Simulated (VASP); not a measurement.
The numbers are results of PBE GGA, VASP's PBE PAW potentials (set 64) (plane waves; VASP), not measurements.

VASP ran on this input.

### INCAR
```
ALGO=Normal
EDIFF=1E-7
EDIFFG=-0.01
ENCUT=480
GGA=PE
IBRION=2
ISIF=2
ISMEAR=0
LASPH=.True.
LCHARG=.False.
LMAXMIX=4
LREAL=.False.
LWAVE=.False.
NELM=100
NSW=30
PREC=Accurate
SIGMA=0.05
SYSTEM=Te
```

**KPOINTS**
```
Automatic
0
G
6 6 4
```

File POSCAR:
```
Te
1.0
  2.2664896697  -3.9256749470   0.0056662242
  2.2664896697   3.9256749470   0.0056662242
  0.0148636106   0.0000000000   5.9454442499
Te
3
Cart
  0.6154224743   1.0487798815   3.9651452652
  3.3219525482   0.0000000000   0.0083048814
  0.6104679275  -1.0487798815   1.9833265516
```

POTCAR, in this order: Te (PBE.64 set). Program: vasp_std.

Problem. Predict the energy per atom (σ→0).

Solution. 
```yaml
energy per atom (σ→0): -3.142 eV/atom
```

**OSZICAR**
```
...
DAV:   6    -0.942683930138E+01    0.15299E-07   -0.44481E-08  1058   0.151E-03
   3 F= -.94268393E+01 E0= -.94268369E+01  d E =-.142901E-03
       N       E                     dE             d eps       ncg     rms          rms(c)
DAV:   1    -0.942684449237E+01   -0.51757E-05   -0.97962E-04  1986   0.182E-01    0.204E-02
DAV:   2    -0.942684732947E+01   -0.28371E-05   -0.41665E-05  2371   0.420E-02    0.829E-03
DAV:   3    -0.942684747594E+01   -0.14647E-06   -0.15067E-06  2196   0.884E-03    0.592E-03
DAV:   4    -0.942684751941E+01   -0.43470E-07   -0.89366E-08  1268   0.222E-03
   4 F= -.94268475E+01 E0= -.94268452E+01  d E =-.151119E-03
```

The compound is Te in the trig structure. This cell was strained or had an atom moved on purpose.
